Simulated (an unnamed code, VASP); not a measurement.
# SnF2 (1T-SnF2, 1 layer) in two plane-wave programs

Aim: how closely do two programs agree when they are given the same cell, functional and k mesh? Of the first pair: The structure shown is the start of the unnamed-code relaxation below; VASP solves that cell, so the two are compared at the walk's first step.

Main program and level: unnamed code; plane waves, with VASP 6.6.1 beside it; PBE.

**1. The starting structure**

The cell holds 3 atoms: 2 F and 1 Sn. Its edges and angles: a = 2.659 Å, b = 2.659 Å, c = 17.275 Å, α = 90.0°, β = 90.0°, γ = 120.0°. Vacuum lies along c.

**2. The unnamed code: relaxation, PBE**

The unnamed code runs on its default PAW (the set named soft_2) files.

The two programs are compared at the cell with which this relaxation starts, whose forces are those of its first step.

input.yaml

```yaml
crystal:
  lattice:
    - [2.658653, 0.0, 0.0]
    - [-1.3293265, 2.3024610378, 0.0]
    - [0.0, 0.0, 17.2749637288]
  atoms:
    - { symbol: F, position: [0.6666666667, 0.3333333333, 0.4341543124] }
    - { symbol: Sn, position: [0.0, 0.0, 0.5] }
    - { symbol: F, position: [0.3333333333, 0.6666666667, 0.5658456876] }
kpoints:
  mp_grid: { grid: [12, 12, 1] }
hamiltonian:
  xc: pbe
scf:
  occupations: { method: fermi_dirac, width: 0.05 }
  convergence: { dr2_threshold: 1.0e-08 }
efield:
  axis: 3
  dipole_correction: true
  ramp_position: 0.97
  ramp_width: 0.04
relax:
  f_tol: 0.01
  cell: { fix: [c, alpha, beta] }
output:
  write_potential: true
  write_density: true
  volumetric_format: npy
```

Launch:

```sh
> dft run input.yaml --threads 2 --pin off --max-ram 4096MiB --backend cpu --events-out ev --progress --plain --runs-dir out
```

Numbers of over 12 decimals in the logs are rounded to 6 here.

The log of the run:

```text
Warning: relax.cell: scf.convergence.dr2_threshold = 1e-8 eV is looser than the 3e-10 eV advised for a relaxation that steers and ends on the stress (1e-10 eV for each atom of the cell: 3). What an SCF threshold leaves in a stress goes as its square root, and in the free energy as the threshold itself, and one threshold admits the most on a small cell: [figures from the program's tests cut] Set scf.convergence.dr2_threshold to 3e-10 eV or tighter. The threshold is an SCF's pass mark: one that does not reach it within its budget of iterations ends unconverged, or closes short of it on a stop that the run arms, and scf.convergence.dr2_threshold's page says what that costs each kind of run
Engine: dft, aarch64-unknown-linux-gnu
Pseudopotentials: kind: paw
Pseudopotential: F, paw, valence charge 7, recommended cutoff 420 eV (normal), F.paw
Pseudopotential: Sn, paw, valence charge 14, recommended cutoff 420 eV (normal), Sn.paw
Functional definition: PBE
  parameter kappa = 0.804
  parameter beta = 0.066725
  exchange = pbe_x(kappa = kappa, mu = beta*pi^2/3)
  correlation = pbe_c(beta = beta)
Crystal: 3 atoms, lattice volume = 105.748 Å³
Basis set: ecut = 420 eV, 2103 PW (Γ), exchange–correlation on 36×36×240 points (8 copies of the dense FFT grid, shifted against one another)
Bands: 18, of which v1, the nominal top of the filled ones, is band 14 counted from 1 (13 counted from 0)
Symmetry: 6 space group operations
k-points: 19 of 144 (time reversal used)
Non-local potential: F, projectors of the file, l = 0: 2, l = 1: 2, l = 2: 1
Non-local potential: Sn, projectors of the file, l = 0: 2, l = 1: 2, l = 2: 2, l = 3: 2
PAW form: soft (Blöchl's): semilocal exchange-correlation on the pseudo side does not see the compensation charge
PAW one-centre angular grid: F, 110 points (default); XC on 64 Gauss nodes
PAW one-centre angular grid: Sn, 590 points (default); XC on 64 Gauss nodes
Initial density: superposition of atomic densities (neutral atoms: chi_scale 0, normalization atom), corrected by the library's trained network
Initial wavefunctions: pseudopotential atomic-orbital guess
Functional: x = pbe(κ = 0.804, μ = 0.219515), c = pbe(β = 0.066725)
SCF iter   1: F=—  HF=-7629.862867 eV  |F-HF|=—  |Δ(HF+E_count)|=         —  Δρ=1.11e-2  dr2=7.23e-1  ethr=1.77e-3  p=-0.001 e·Å  D=-1.25e-3 V/Å  ΔV_dip=0.02 eV  dr2_dipole=7.78e-4  V_vac-E_F(+/−)=0.07/0.04 eV  ⟨swp⟩=11.1  Hψ=2645  notcnv=0
efield: sawtooth ramp at fractional position 0.9700 (set: `efield.ramp_position`, or a place that a band, a saddle search or an elastic batch's reference lends), width 0.0400; the density the first Hamiltonian is built on has a dipole p = -0.001 e·Å; the dipole correction subtracts the counter field D = -1.25e-3 V/Å, which shifts the + side's vacuum level by +0.02 eV against the − side's; the planar-averaged density in the ramp window peaks in size at 8.8e-5 e/Å³
preconditioner: auto → LDOS  [insulator: Δε(μ)=0.233 eV  Ē_g=21.973 eV  σ=0.050 eV  W_gap=0.82  n_scr=12 (ndim 8)  ℏωp=19.1 eV  f_vac=0.715  D(μ)=0.43/eV (n_scr^D=4)  ε∞_Penn≈1.8  β→1.0]
SCF iter   2: F=—  HF=-7629.828552 eV  |F-HF|=—  |Δ(HF+E_count)|=   3.43e-2  Δρ=1.08e-2  dr2=8.83e-2  ethr=1.77e-3  p=-0.001 e·Å  D=-1.38e-3 V/Å  ΔV_dip=0.02 eV  dr2_dipole=7.31e-7  V_vac-E_F(+/−)=1.18/1.16 eV  ⟨swp⟩=4.6  Hψ=965  notcnv=0
SCF iter   3: F=—  HF=-7629.804789 eV  |F-HF|=—  |Δ(HF+E_count)|=   2.38e-2  Δρ=2.79e-3  dr2=2.29e-2  ethr=3.15e-4  p=0.004 e·Å  D=7.70e-3 V/Å  ΔV_dip=-0.13 eV  dr2_dipole=4.29e-5  V_vac-E_F(+/−)=2.47/2.60 eV  ⟨swp⟩=4.6  Hψ=1004  notcnv=0
SCF iter   4: F=—  HF=-7629.797718 eV  |F-HF|=—  |Δ(HF+E_count)|=   7.07e-3  Δρ=6.37e-4  dr2=3.59e-3  ethr=8.18e-5  p=0.002 e·Å  D=3.79e-3 V/Å  ΔV_dip=-0.07 eV  dr2_dipole=8.00e-6  V_vac-E_F(+/−)=1.90/1.96 eV  ⟨swp⟩=3.5  Hψ=581  notcnv=0
SCF iter   5: F=—  HF=-7629.797707 eV  |F-HF|=—  |Δ(HF+E_count)|=   1.09e-5  Δρ=2.28e-4  dr2=4.64e-4  ethr=1.28e-5  p=0.001 e·Å  D=1.29e-3 V/Å  ΔV_dip=-0.02 eV  dr2_dipole=1.06e-6  V_vac-E_F(+/−)=1.58/1.60 eV  ⟨swp⟩=3.9  Hψ=636  notcnv=0
SCF iter   6: F=—  HF=-7629.798053 eV  |F-HF|=—  |Δ(HF+E_count)|=   3.46e-4  Δρ=1.65e-4  dr2=2.62e-5  ethr=1.66e-6  p=0.000 e·Å  D=6.45e-5 V/Å  ΔV_dip=-0.00 eV  dr2_dipole=2.32e-8  V_vac-E_F(+/−)=1.40/1.40 eV  ⟨swp⟩=3.7  Hψ=714  notcnv=0
SCF iter   7: F=—  HF=-7629.798074 eV  |F-HF|=—  |Δ(HF+E_count)|=   2.12e-5  Δρ=3.39e-5  dr2=7.51e-7  ethr=9.36e-8  p=-0.000 e·Å  D=-1.48e-6 V/Å  ΔV_dip=0.00 eV  dr2_dipole=3.39e-9  V_vac-E_F(+/−)=1.38/1.38 eV  ⟨swp⟩=2.6  Hψ=713  notcnv=0
[...]
SCF iter   6: F=-7641.650635 eV  HF=-7641.650635 eV  |F-HF|=6.45e-9  |Δ(HF+E_count)|=   2.47e-9  Δρ=1.59e-6  dr2=7.03e-9  ethr=3.57e-11  p=-0.000 e·Å  D=-4.28e-6 V/Å  ΔV_dip=0.00 eV  dr2_dipole=5.50e-10  V_vac-E_F(+/−)=4.89/4.89 eV  ⟨swp⟩=8.3  Hψ=2039  notcnv=0
SCF 22 converged in 6 iterations: F = -7641.650635 eV  dr2 = 7.03e-9
relax step  22: F+E_penalty+E_count = -7641.65063538 eV  Δ(F+E_penalty+E_count) = -2.715e-4 eV  max|allowed force component| = 2.050e-4 eV/Å  Δτ_max = 0.0036 Å  P = +0.003 GPa  Ω = 228.099 Å³  energy of the carried Pulay correction = -5.506e-3 eV  fix = [c, alpha, beta]  reactions: c +0.008 GPa  (6 SCF iters, accepted)
iter 1 solved again at ethr=7.48e-8 eV; its pass at ethr=3.10e-3 eV (dr2=2.10e-5 eV) is discarded
SCF iter   1: F=—  HF=-7641.656265 eV  |F-HF|=—  |Δ(HF+E_count)|=         —  Δρ=1.68e-4  dr2=9.37e-6  ethr=7.48e-8  p=-0.000 e·Å  D=-4.28e-6 V/Å  ΔV_dip=0.00 eV  dr2_dipole=5.36e-10  V_vac-E_F(+/−)=4.89/4.89 eV  ⟨swp⟩=3.5  Hψ=2982  notcnv=0
efield: sawtooth ramp at fractional position 0.9700 (set: `efield.ramp_position`, or a place that a band, a saddle search or an elastic batch's reference lends), width 0.0400; the density the first Hamiltonian is built on has a dipole p = -0.000 e·Å; the dipole correction subtracts the counter field D = -4.28e-6 V/Å, which shifts the + side's vacuum level by +0.00 eV against the − side's; the planar-averaged density in the ramp window peaks in size at 7.7e-8 e/Å³
preconditioner: auto → Resta (q_TF=auto, 1.923 Å⁻¹)  ε∞=1.5  [insulator: Δε(μ)=2.435 eV  Ē_g=17.715 eV  σ=0.050 eV  W_gap=1.00  n_scr=28 (ndim 8)  ℏωp=13.0 eV  f_vac=0.743  D(μ)=0.00/eV (n_scr^D=0)  ε∞_Penn≈1.5  vacuum switching on, ρ_ref=2.3e-2 e/Å³]
SCF iter   2: F=—  HF=-7641.656480 eV  |F-HF|=—  |Δ(HF+E_count)|=   2.15e-4  Δρ=7.38e-5  dr2=3.96e-6  ethr=3.35e-8  p=0.000 e·Å  D=5.71e-6 V/Å  ΔV_dip=-0.00 eV  dr2_dipole=6.46e-10  V_vac-E_F(+/−)=4.89/4.89 eV  ⟨swp⟩=2.0  Hψ=608  notcnv=0
SCF iter   3: F=—  HF=-7641.656554 eV  |F-HF|=—  |Δ(HF+E_count)|=   7.37e-5  Δρ=4.16e-5  dr2=7.46e-7  ethr=1.41e-8  p=-0.000 e·Å  D=-5.81e-6 V/Å  ΔV_dip=0.00 eV  dr2_dipole=9.04e-10  V_vac-E_F(+/−)=4.89/4.89 eV  ⟨swp⟩=2.0  Hψ=461  notcnv=0
SCF iter   4: F=—  HF=-7641.656589 eV  |F-HF|=—  |Δ(HF+E_count)|=   3.52e-5  Δρ=3.68e-6  dr2=1.85e-8  ethr=2.66e-9  p=0.000 e·Å  D=6.85e-6 V/Å  ΔV_dip=-0.00 eV  dr2_dipole=9.89e-10  V_vac-E_F(+/−)=4.89/4.89 eV  ⟨swp⟩=2.0  Hψ=628  notcnv=0
SCF iter   5: F=—  HF=-7641.656589 eV  |F-HF|=—  |Δ(HF+E_count)|=   3.30e-7  Δρ=2.59e-6  dr2=1.44e-8  ethr=3.57e-11  p=-0.000 e·Å  D=-6.43e-6 V/Å  ΔV_dip=0.00 eV  dr2_dipole=1.09e-9  V_vac-E_F(+/−)=4.89/4.89 eV  ⟨swp⟩=11.8  Hψ=2486  notcnv=0
SCF iter   6: F=-7641.656590 eV  HF=-7641.656590 eV  |F-HF|=6.40e-10  |Δ(HF+E_count)|=   1.63e-7  Δρ=1.78e-7  dr2=4.38e-11  ethr=3.57e-11  p=0.000 e·Å  D=4.15e-7 V/Å  ΔV_dip=-0.00 eV  dr2_dipole=5.85e-14  V_vac-E_F(+/−)=4.89/4.89 eV  ⟨swp⟩=7.6  Hψ=2281  notcnv=0
SCF 23 converged in 6 iterations: F = -7641.656590 eV  dr2 = 4.38e-11
relax step  23: F+E_penalty+E_count = -7641.65658954 eV  Δ(F+E_penalty+E_count) = -5.954e-3 eV  max|allowed force component| = 8.402e-5 eV/Å  Δτ_max = 0.0000 Å  P = +0.014 GPa  Ω = 228.099 Å³  fix = [c, alpha, beta]  reactions: c -0.001 GPa  stress off target by 2.21e-2 GPa on what of the cell is left free  SCF on the basis re-selected at this cell (its energy is not comparable with the rows above)  (6 SCF iters)
basis re-selected at this cell: Δ(F+E_penalty+E_count) = -5.954e-3 eV, ΔP = +0.011 GPa vs the last step (what re-selecting the basis moved, of the pressure what is left beyond the Pulay correction that the steps carried, after the strain that the cell walked since its last selection, with what the two solves' SCF thresholds leave and, on support functions, any second-order correction that the steps lacked; it is no m [...]
WARN: The output density's exchange-correlation potential varies sharply where the density is thin. Do not read a vacuum level from v_tot or v_xc, or from such a field of the output density. On a cell that repeats whose density bears no net charge and no dipole along the vacuum's axis use v_es (v_loc + v_h of the components); under efield.dipole_correction with no amplitude use v_es + v_field, which holds any externa [...]
SCF converged after 6 iterations
Free energy (F): -7641.656590 eV
Harris-Foulkes:  -7641.656590 eV  (|F-HF|=6.40e-10)
Internal energy: -7641.656590 eV  (E = F + TS)
E sigma→0 (E₀):  -7641.656590 eV
Fermi energy:    -2.284743 eV
Dipole field:    D = 0.000000 V/Å  (p = 0.000000 e·Å, saw-weighted, corrected)
Work function:   Φ+ = 4.8899 eV   Φ− = 4.8900 eV
Levels:          The Fermi level and band energies are counted from a zero that moves with the ramp; work functions are not
--- Per-component energies (eV) ---
  E_band       = -438.875407
  E_kinetic    = 595.257558
  E_local      = -12897.909342  (includes V_loc(G=0)·N_el)
  E_nonlocal   = 113.158322
  E_hartree    = 6263.928512
  E_xc         = -543.097866
  E_vxc        = -300.860347  (∫ρ·V_xc dr)
  E_paw        = -4530.481142  (= ΣΔE_a)
  E_vpaw       = -476.382267  (= ΣTr[D̂ρ^β])
  E_aug_tail   = 0.004074  (compensation charges beyond the density's cutoff)
  E_efield     = 0.000000  (sawtooth field / dipole correction)
  E_vefield    = -0.000001  (∫n·V_field dr)
  E_ewald      = 3357.483296
  E_smearing   = -0.000000  (= −TS)
  E_closure    = -0.000000  (closes the sum)
  Σ components = -7641.656590   (vs F -7641.656590, Δ=0.00e0)
--- Forces (eV/Å), atoms counted from 1 ---
  atom   1  F      0.00000000    -0.00000000     0.00008249
  atom   2  Sn    -0.00000000     0.00000000     0.00000156
  atom   3  F     -0.00000000     0.00000000    -0.00008401
  max |Σ_I F_I| component: 3.39e-8 eV/Å
--- Stress (GPa, compression-positive) ---
        0.022085       0.000000      -0.000000
        0.000000       0.022085       0.000000
       -0.000000       0.000000      -0.001095
  P = ⅓ Tr σ = 0.0144 GPa (0.144 kbar)
--- Band table (eV; the first three rows and the last of 19) ---
  k-point 0: bands = [... 10 lower, -6.9840, -6.9840, -6.4525, -5.5793, -1.0984, 2.1929, 2.7140, 2.8843]
  k-point 1: bands = [... 10 lower, -6.8787, -6.8591, -6.4167, -5.4365, -1.0024, 2.1859, 2.6953, 2.8020]
  k-point 2: bands = [... 10 lower, -6.8097, -6.7544, -6.3598, -5.0723, -0.7401, 1.8824, 2.7221, 3.0468]
  k-point 18: bands = [... 10 lower, -7.1506, -6.3413, -6.3413, -3.5334, 0.8919, 1.7231, 1.7231, 5.5454]
--- Relaxed structure (19 steps of the walk, 19 accepted, 4 SCFs on fresh bases) ---
  F+E_penalty+E_count = -7641.65658954 eV   max|allowed force component| = 8.402e-5 eV/Å   (the final SCF, on the basis selected at the relaxed cell)
  cell:  # Å, volume = 228.0986 Å³
    - [3.904698, 0, 0]
    - [-1.952349, 3.381568, 0]
    - [0, 0, 17.2749637288]
  atoms:
    - { symbol: F, position: [0.666667, 0.333333, 0.444494] }
    - { symbol: Sn, position: [0, 0, 0.500000] }
    - { symbol: F, position: [0.333333, 0.666667, 0.555506] }
```

It took 48 s on 2 threads of Arm Neoverse V2, shared host; peak memory 0.43 GiB.

**3. VASP: single point, PBE, start cell, pair 1**

The same cell, functional, mesh and smearing now go to VASP, with its own data sets.

Lines of VASP's logs that name or quote its potential files are left out.

INCAR

```
SYSTEM = SnF2
PREC = Accurate
ENCUT = 520
EDIFF = 1E-06
NELM = 120
ISMEAR = -1
SIGMA = 0.05
LREAL = .FALSE.
ALGO = Normal
GGA = PE
NBANDS = 20
LORBIT = 11
LWAVE = .FALSE.
LCHARG = .FALSE.
ISIF = 2
LDIPOL = .TRUE.
IDIPOL = 3
DIPOL = 0.5 0.5 0.5
LVHAR = .TRUE.
LASPH = .TRUE.
GGA_COMPAT = .FALSE.
EFERMI = MIDGAP
NELMDL = -8
```

POSCAR

```
SnF2
1.0
    2.6586530000      0.0000000000      0.0000000000
   -1.3293260000      2.3024610000      0.0000000000
    0.0000000000      0.0000000000     17.2749640000
F Sn
2 1
Direct
    0.6666664159      0.3333333333      0.4341543056
    0.3333332080      0.6666666667      0.5658456944
    0.0000000000      0.0000000000      0.5000000000
```

KPOINTS

```
Automatic mesh
0
Gamma
12 12 1
0 0 0
```

PAW data sets: F and Sn_d (PBE family, release 64).

Launch:

```sh
> mpirun -np 1 vasp_std
```

The log of the run:

```text
[banner, memory and clock lines left out]
running    1 mpi-ranks, on    1 nodes
 distrk:  each k-point on    1 cores,    1 groups
 distr:  one band on    1 cores,    1 groups

 POSCAR found type information on POSCAR F Sn
 POSCAR found :  2 types and       3 ions
 LDA part: xc-table for (Slater+PW92), standard interpolation
 POSCAR, INCAR and KPOINTS ok, starting setup
 FFT: planning ... GRIDC
 FFT: planning ... GRID_SOFT
 FFT: planning ... GRID
 WAVECAR not read
 entering main loop
       N       E                     dE             d eps       ncg     rms          rms(c)
DAV:   1     0.345117252941E+03    0.34512E+03   -0.14656E+04   812   0.156E+03
DAV:   2     0.339069448011E+02   -0.31121E+03   -0.29902E+03   944   0.455E+02
DAV:   3    -0.243287735657E+01   -0.36340E+02   -0.36000E+02   940   0.159E+02
DAV:   4    -0.349607337311E+01   -0.10632E+01   -0.10388E+01   924   0.301E+01
DAV:   5    -0.352628667953E+01   -0.30213E-01   -0.30205E-01   992   0.492E+00
DAV:   6    -0.352737785945E+01   -0.10912E-02   -0.10912E-02  1044   0.788E-01
DAV:   7    -0.352743386577E+01   -0.56006E-04   -0.56006E-04  1068   0.146E-01
DAV:   8    -0.352743430244E+01   -0.43667E-06   -0.43664E-06   916   0.129E-02    0.114E+01
DAV:   9    -0.178059960024E+01    0.17468E+01   -0.62047E+00  1120   0.327E+01    0.559E+00
DAV:  10    -0.172490065653E+01    0.55699E-01   -0.43521E-01   884   0.564E+00    0.225E+00
DAV:  11    -0.170860513715E+01    0.16296E-01   -0.49455E-02  1060   0.342E+00    0.548E-01
DAV:  12    -0.170760957312E+01    0.99556E-03   -0.81093E-03  1092   0.138E+00    0.864E-02
DAV:  13    -0.170751701313E+01    0.92560E-04   -0.72612E-04  1036   0.417E-01    0.399E-02
DAV:  14    -0.170751694823E+01    0.64897E-07   -0.17830E-04   924   0.117E-01    0.179E-02
DAV:  15    -0.170751363137E+01    0.33169E-05   -0.57102E-05   936   0.844E-02    0.105E-02
DAV:  16    -0.170750619713E+01    0.74342E-05   -0.21957E-05   948   0.379E-02    0.740E-03
DAV:  17    -0.170751375396E+01   -0.75568E-05   -0.27647E-06   688   0.127E-02    0.210E-03
DAV:  18    -0.170751690945E+01   -0.31555E-05   -0.67631E-07   672   0.548E-03    0.124E-03
DAV:  19    -0.170752863779E+01   -0.11728E-04   -0.11645E-06   708   0.514E-03    0.128E-03
DAV:  20    -0.170753383672E+01   -0.51989E-05   -0.28755E-07   632   0.481E-03    0.481E-04
DAV:  21    -0.170753937386E+01   -0.55371E-05   -0.35511E-07   588   0.161E-03    0.510E-04
DAV:  22    -0.170754007003E+01   -0.69616E-06   -0.30002E-08   636   0.100E-03
   1 F= -.17075401E+01 E0= -.17037589E+01  d E =-.756239E-02
```

[end of part 1 of 2]

[Lines on the potential files, build, host, timing and source positions are cut from VASP's logs without a mark.]

[Logs are printed without paths, hosts, clocks, repeated set-up lines and the standing remarks that a program may print on its own settings, such as how far it seeks lower states.]

[Hosts, paths, dates, database ids (printed as entryN), source tags and the programs' standing remarks are cut or masked in the printed files.]

[VASP runs that did not converge can be left out without a line of their own.]
